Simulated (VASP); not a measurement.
# LiMg2Ga in VASP: further runs

One slab, LiMg2Ga, is run at these levels: PBE; tasks: single point, molecular dynamics.

Program: VASP 6.6.1. These are calculated values, not measurements. Logs are shortened: lines on timing, memory, paths and dates and some standing lists are left out, and cuts for length are marked.

## 1. The slab as given

The cell holds a slab with vacuum, 4 atoms: a = 4.647 Å, b = 4.616 Å, c = 15.776 Å, α = 90.00°, β = 90.00°, γ = 61.21°.

The cell was built by a generator and needn't be a form met in nature.

## 2. Single point, PBE

The input, INCAR:

```
SYSTEM = LiMg2Ga
PREC = Accurate ; ENCUT = 520
EDIFF = 1E-6 ; ISMEAR = 0
SIGMA = 0.1 ; LREAL = .FALSE.
LASPH = .TRUE. ; NELM = 100
ALGO = Fast ; ISIF = 2
LWAVE = .FALSE. ; LCHARG = .FALSE.
GGA = PE ; NBANDS = 18
```

The input, KPOINTS:

```
regular mesh
0
G
  4 4 1
  0 0 0
```

The input, POSCAR:

```
LiMg2Ga
1.0
    4.6469870000      0.0000000000      0.0000000000
    2.2227750000      4.0454920000      0.0000000000
    0.0000000000      0.0000000000     15.7762710000
Li Mg Ga
1 2 1
Direct
    0.5494169992      0.5963452653      0.0251626636
    0.5422946954      0.5394547808      0.1884071971
    0.8724134513      0.8876989498      0.0950982650
    0.2262304709      0.2275817132      0.1496726952
```

Potentials or basis: VASP PAW PBE potentials, release 64 (Li_sv, Mg, Ga_d).

On the command line:

```console
cat potpaw_PBE.64/Li_sv/POTCAR potpaw_PBE.64/Mg/POTCAR potpaw_PBE.64/Ga_d/POTCAR > POTCAR
mpirun -np 1 vasp_std > vasp.out
```

OUTCAR:

```text
SYSTEM = LiMg2Ga
   PREC = Accurate
   ENCUT = 520
   EDIFF = 1E-6
   ISMEAR = 0
   LREAL = .FALSE.
   LASPH = .TRUE.
   NELM = 100
   ISIF = 2
   GGA = PE

 ion  position               nearest neighbor table
   1  0.549  0.596  0.025-   2 2.59   3 2.69   3 2.97   3 3.07
   2  0.542  0.539  0.188-   4 2.58   1 2.59   4 2.85   4 2.85   3 3.02   3 3.08   3 3.10
   3  0.872  0.888  0.095-   1 2.69   4 2.77   4 2.81   4 2.90   1 2.97   2 3.02   1 3.07   2 3.08
                             2 3.10
   4  0.226  0.228  0.150-   2 2.58   3 2.77   3 2.81   2 2.85   2 2.85   3 2.90

  LATTYP: Found a simple monoclinic cell.
 ALAT       =     4.6159218172
 B/A-ratio  =     3.4177942402
 C/A-ratio  =     1.0067300063
 COS(beta)  =    -0.4815452012

  Lattice vectors:

 A1 = (   2.2227750000,   4.0454920000,   0.0000000000)
 A2 = (   0.0000000000,   0.0000000000, -15.7762710000)
 A3 = (  -4.6469870000,   0.0000000000,   0.0000000000)

Analysis of symmetry for initial positions (statically):
=====================================================================
 Subroutine PRICEL returns:
 Original cell was already a primitive cell.

 Routine SETGRP: Setting up the symmetry group for a
 simple monoclinic supercell.

 Subroutine GETGRP returns: Found  1 space group operations
 (whereof  1 operations were pure point group operations)
 out of a pool of  4 trial point group operations.

The static configuration has the point symmetry C_1 .

Analysis of symmetry for dynamics (positions and initial velocities):
=====================================================================
 Subroutine PRICEL returns:
 Original cell was already a primitive cell.

 Routine SETGRP: Setting up the symmetry group for a
 simple monoclinic supercell.

 Subroutine GETGRP returns: Found  1 space group operations
 (whereof  1 operations were pure point group operations)
 out of a pool of  4 trial point group operations.

The dynamic configuration has the point symmetry C_1 .

 Subroutine INISYM returns: Found  1 space group operations
 (whereof  1 operations are pure point group operations),
 and found     1 'primitive' translations

----------------------------------------------------------------------------------------

                                     Primitive cell

  volume of cell :     296.5836

[... 77 lines left out ...]
   EDIFF  = 0.1E-05   stopping-criterion for ELM
   LREAL  =      F    real-space projection
   EDIFFG = 0.1E-04   stopping-criterion for IOM
   NSW    =      0    number of steps for IOM
   IBRION =     -1    ionic relax: 0-MD 1-quasi-New 2-CG
   NFREE  =      0    steps in history (QN), initial steepest desc. (CG)
   ISIF   =      2    stress and relaxation
   ISYM   =      2    0-nonsym 1-usesym 2-fastsym
   POTIM  = 0.5000    time-step for ionic-motion
   TEBEG  =    0.0;   TEEND  =   0.0 temperature during run
   PSTRESS=    0.0 pullay stress
   NELECT =      20.0000    total number of electrons
   NUPDOWN=      -1.0000    fix difference up-down
   EMIN   =  10.00;   EMAX   =-10.00  energy-range for DOS
   EFERMI =   0.00;   METHOD = LEGACY
   ISMEAR =     0;   SIGMA  =   0.10  broadening in eV -4-tet -1-fermi 0-gaus
   EFERMI_NEDOS =   21; number of points for ismear=-14 and -15
   IALGO  =     68    algorithm
   IMIX   =      4    mixing-type and parameters
     AMIX     =   0.40;   BMIX     =  1.00
     AMIX_MAG =   1.60;   BMIX_MAG =  1.00
  volume/ion in A,a.u.               =      74.15       500.36
  Fermi-wavevector in a.u.,A,eV,Ry     =   0.666350  1.259219  6.041292  0.444022
  Thomas-Fermi vector in A             =   1.740625
   LORBIT       =      0    0 simple, 1 ext, 2 COOP (PROOUT), +10 PAW based schemes
   GGA     = PE    functional components
   LHFCALC =     F    Hartree Fock is set to
   AEXX    =    0.0000 exact exchange contribution
   IVDW    =     0    specifies the selected vdW correction
   LEPSILON=     F    determine dielectric tensor
   LRPA    =     F    only Hartree local field effects (RPA)
 non-spin polarized calculation
 RMM-DIIS sequential band-by-band and
 Gauss-broadening in eV      SIGMA  =   0.10
  energy-cutoff  :      520.00
  volume of cell :      296.58
 maximum number of plane-waves:      8015
 NGX is ok and might be reduce to    36
   NGX = 17   NGY = 17   NGZ = 59

 number of electron      19.9999988 magnetization

 Free energy of the ion-electron system (eV)
  ---------------------------------------------------
  ext. energy  EPLUGINS =         0.00000000
  ---------------------------------------------------
  free energy    TOTEN  =        -6.65592596 eV

  energy without entropy =       -6.64903683  energy(sigma->0) =       -6.65248140

 E-fermi :  -1.2075     XC(G=0):  -3.3853

 val. band max:       -1.2600421151   @ k =   0.0000   0.5000   0.0000
 cond. band min:      -1.1573158699   @ k =   0.5000   0.5000   0.0000
 fundamental gap:      0.1027262452
 Fermi energy:        -1.2075456123

 k-point     1 :       0.0000    0.0000    0.0000
  band No.  band energies     occupation
      1     -48.8766      2.00000
      2     -15.8776      2.00000
      3     -15.8680      2.00000
      4     -15.8643      2.00000
      5     -15.8475      2.00000
      6     -15.8436      2.00000
[... 187 lines left out ...]
      5     -15.8490      2.00000
      6     -15.8408      2.00000
[... 10 lines left out ...]
     17       3.5761      0.00000
     18       3.7821      0.00000

------------------------ aborting loop because EDIFF is reached ----------------------------------------

  FORCE on cell =-STRESS in cart. coord.  units (eV):
  Direction    XX          YY          ZZ          XY          YZ          ZX
  --------------------------------------------------------------------------------------
  -------------------------------------------------------------------------------------
  Total        0.6186517     -0.5542911      1.1075440      0.9418724      0.4032793      0.4229066
  in kB        3.3420245     -2.9943415      5.9830746      5.0880984      2.1785590      2.2845879
  external PRESSURE =       2.1102526 kB  Pullay stress =       0.0000000 kB

 VOLUME and BASIS-vectors are now :
 -----------------------------------------------------------------------------
  energy-cutoff  :      520.00
  volume of cell :      296.58
      direct lattice vectors                 reciprocal lattice vectors
     4.646987000  0.000000000  0.000000000     0.215193199 -0.118236809  0.000000000
     2.222775000  4.045492000  0.000000000     0.000000000  0.247188723  0.000000000
     0.000000000  0.000000000 15.776271000     0.000000000  0.000000000  0.063386335

 POSITION                                       TOTAL-FORCE (eV/Angst)
 -----------------------------------------------------------------------------------
      3.87867      2.41251      0.39697        -0.267840     -0.176941     -0.461618
      3.71912      2.18236      2.97236         0.495581      0.343126      0.715846
      6.02725      3.59118      1.50030         0.471744      0.178925      0.252075
      1.55715      0.92068      2.36128        -0.699484     -0.345110     -0.506303
 -----------------------------------------------------------------------------------
    total drift:                               -0.000981     -0.000807     -0.001007

  FREE ENERGIE OF THE ION-ELECTRON SYSTEM (eV)
  ---------------------------------------------------
  free  energy   TOTEN  =        -6.6559259598 eV

  energy  without entropy=       -6.6490368309  energy(sigma->0) =       -6.65248140
```

OSZICAR:

```text
N       E                     dE             d eps       ncg     rms          rms(c)
DAV:   1     0.730780552514E+02    0.73078E+02   -0.80998E+03   392   0.861E+02
DAV:   2     0.152182223793E+00   -0.72926E+02   -0.71596E+02   498   0.188E+02
DAV:   3    -0.636167462816E+01   -0.65139E+01   -0.64654E+01   608   0.513E+01
[... 13 lines left out ...]
RMM:  17    -0.665590753136E+01   -0.73086E-04   -0.38220E-05   527   0.249E-02    0.869E-04
RMM:  18    -0.665592004000E+01   -0.12509E-04   -0.22618E-05   498   0.179E-02    0.653E-04
RMM:  19    -0.665592352810E+01   -0.34881E-05   -0.10439E-05   492   0.136E-02    0.392E-04
RMM:  20    -0.665592505939E+01   -0.15313E-05   -0.64525E-06   473   0.104E-02    0.296E-04
RMM:  21    -0.665592595980E+01   -0.90041E-06   -0.37296E-06   472   0.834E-03
   1 F= -.66559260E+01 E0= -.66524814E+01  d E =-.688913E-02
```

stdout:

```text
POSCAR found type information on POSCAR LiMgGa
 POSCAR found :  3 types and       4 ions
 scaLAPACK will be used
 LDA part: xc-table for (Slater+PW92), standard interpolation
 POSCAR, INCAR and KPOINTS ok, starting setup
 FFT: planning ... GRIDC
 FFT: planning ... GRID_SOFT
 FFT: planning ... GRID
 WAVECAR not read
 entering main loop
```

It took 83 s on 1 thread of Intel Xeon 6975P-C (Granite Rapids), shared host; peak memory 0.4 GiB.

Results:

```yaml
Free_energy: -6.6559 eV
Largest_force: 0.936 eV/Å
Band_gap_on_the_k_mesh: none (metal or under the smearing width)
```

Forces in eV/Å, atoms in the order of the input:
```
Li  -0.268 -0.177 -0.462
Mg   0.496  0.343  0.716
Mg   0.472  0.179  0.252
Ga  -0.699 -0.345 -0.506
```

Caveat: the k mesh is coarse (spacing up to 0.39 Å⁻¹), so the values aren't converged; the cutoff is under 1.25 times the usual one of these potentials, so pressure, stress and relaxed cells hold a basis-set (Pulay) error.

## 3. Single point, PBE

The input, INCAR:

```
PREC = Accurate ; ENCUT = 520
EDIFF = 1E-6 ; ISMEAR = 0
SIGMA = 0.1 ; LREAL = F
LASPH = T ; NELM = 80
ALGO = Normal ; ISIF = 2
LWAVE = F ; LCHARG = F
GGA = PE ; NBANDS = 18
```

The input, KPOINTS:

```
Automatic mesh
0
Gamma
  4 4 1
```

The input, POSCAR:

```
LiMg2Ga
1.0
    4.6469870000      0.0000000000      0.0000000000
    2.2227750000      4.0454920000      0.0000000000
    0.0000000000      0.0000000000     15.7762710000
Li Mg Ga
1 2 1
Direct
    0.5060097191      0.6146404442     -0.0132377290
    0.5859503943      0.5198677936      0.1893562807
    0.8925286065      0.9159830251      0.0993751312
    0.2083209529      0.2227289042      0.1516732313
```

Potentials or basis: VASP PAW PBE potentials, release 64 (Li_sv, Mg, Ga_d).

On the command line:

```console
cat potpaw_PBE.64/Li_sv/POTCAR potpaw_PBE.64/Mg/POTCAR potpaw_PBE.64/Ga_d/POTCAR > POTCAR
mpirun -np 1 vasp_std > vasp.out
```

Run time: 75 s. Hardware: 1 thread of Intel Xeon 6975P-C (Granite Rapids), shared host; peak memory 0.38 GiB.

Results (log left out):

```
Free energy            : -6.5421 eV
Largest force          : 1.004 eV/Å
Band gap on the k mesh : none (metal or under the smearing width)
```

Forces on the atoms (eV/Å):
```
Li   0.067 -0.031  0.412
Mg  -0.463  0.798  0.096
Mg  -0.543 -0.624 -0.185
Ga   0.939 -0.144 -0.323
```

Levels at points of the mesh, in eV from the Fermi level:
```
           k point  band 7  band 8  band 9  band 10  band 11  band 12  band 13  band 14
(0.00, 0.00, 0.00)   -7.39   -2.45   -0.12     0.49     0.91     1.40     2.37     2.55
(0.50, 0.00, 0.00)   -6.04   -4.06   -0.76    -0.57     0.00     1.05     1.97     2.17
(0.00, 0.50, 0.00)   -6.10   -3.82   -0.74    -0.73     0.07     0.80     1.99     2.28
(0.50, 0.50, 0.00)   -5.97   -3.99   -0.79    -0.57    -0.04     0.75     2.04     2.35
```

Caveat: the k mesh is coarse (spacing up to 0.39 Å⁻¹), so the values aren't converged; the cutoff is under 1.25 times the usual one of these potentials, so pressure, stress and relaxed cells hold a basis-set (Pulay) error.

## 4. Single point, PBE

The input, INCAR:

```
SYSTEM = LiMg2Ga
PREC = Accurate ; ENCUT = 520
EDIFF = 1E-6 ; ISMEAR = 0
SIGMA = 0.1 ; LREAL = .False.
LASPH = .True. ; NELM = 80
ALGO = Fast ; ISIF = 2
LWAVE = .False. ; LCHARG = .False.
GGA = PE ; NBANDS = 18
```

The input, KPOINTS:

```
regular mesh
0
Gamma
  4 4 1
  0 0 0
```

The input, POSCAR:

```
LiMg2Ga
1.0
    4.6469870000      0.0000000000      0.0000000000
    2.2227750000      4.0454920000      0.0000000000
    0.0000000000      0.0000000000     15.7762710000
Li Mg Ga
1 2 1
Direct
    0.4778428103      0.6215832339     -0.0278006761
    0.5824250855      0.5502987029      0.1925486067
    0.9011654628      0.9066575833      0.1008985583
    0.2093425561      0.2146806866      0.1514788888
```

On the command line:

```console
cat potpaw_PBE.64/Li_sv/POTCAR potpaw_PBE.64/Mg/POTCAR potpaw_PBE.64/Ga_d/POTCAR > POTCAR
mpirun -np 1 vasp_std > vasp.out
```

It took 88 s on 1 thread of Intel Xeon 6975P-C (Granite Rapids), shared host; peak memory 0.41 GiB.

It converged, with:

- Free energy: -6.4394 eV
- Largest force: 1.176 eV/Å
- Band gap on the k mesh: none (metal or under the smearing width)

Forces on the atoms (eV/Å):
```
Li   0.094 -0.041  0.549
Mg  -0.555  0.178 -0.091
Mg  -0.673 -0.362 -0.246
Ga   1.134  0.225 -0.212
```

Levels at points of the mesh, in eV from the Fermi level:
```csv
k point,band 8,band 9,band 10,band 11,band 12,band 13
"(0.00, 0.00, 0.00)",-2.44,-0.31,0.62,0.81,1.28,2.43
"(0.50, 0.00, 0.00)",-3.94,-0.73,-0.52,-0.02,1.06,1.79
"(0.00, 0.50, 0.00)",-3.87,-0.65,-0.61,0.03,0.91,1.83
"(0.50, 0.50, 0.00)",-3.83,-0.77,-0.51,-0.06,0.74,1.86
```

Caveat: the k mesh is coarse (spacing up to 0.39 Å⁻¹), so the values aren't converged; the cutoff is under 1.25 times the usual one of these potentials, so pressure, stress and relaxed cells hold a basis-set (Pulay) error.

(Continued in part 2 of 2.)
